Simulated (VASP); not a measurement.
Zr2NF2, 5 atoms in the cell. The cell holds a slab with vacuum, 5 atoms: a = 3.245 Å, b = 3.245 Å, c = 34.000 Å, α = 90.00°, β = 90.00°, γ = 120.00°. The cell was built by a generator and needn't be a form met in nature.

```yaml
Program: VASP 6.6.1
Task: single point
Functional: PBE
Dispersion: D3(BJ)
Potentials_or_basis: VASP PAW PBE potentials, release 64 (Zr_sv, N, F)
Cutoff: 520 eV
k_mesh: 6 × 6 × 1
Occupations: gaussian, width 0.1 eV
Spin: no spin polarisation
Dipole_correction: yes
Further_INCAR_settings: ALGO = Normal; EDIFF = 1e-06; NBANDS = 30
```

Potentials or basis: VASP PAW PBE potentials, release 64 (Zr_sv, N, F).

Run with:

```bash
$ cat potpaw_PBE.64/Zr_sv/POTCAR potpaw_PBE.64/N/POTCAR potpaw_PBE.64/F/POTCAR > POTCAR
$ mpirun -np 1 vasp_std > vasp.out
```

Hardware: 1 thread of AMD EPYC 7R43 64-Core Processor (Zen 3), with other jobs on the host.

How long does it take, and how much memory?

It took 2.2 min on 1 thread of AMD EPYC 7R43 64-Core Processor (Zen 3), with other jobs on the host, peak memory 0.34 GiB. Counts: scf iterations 23, k points 7.
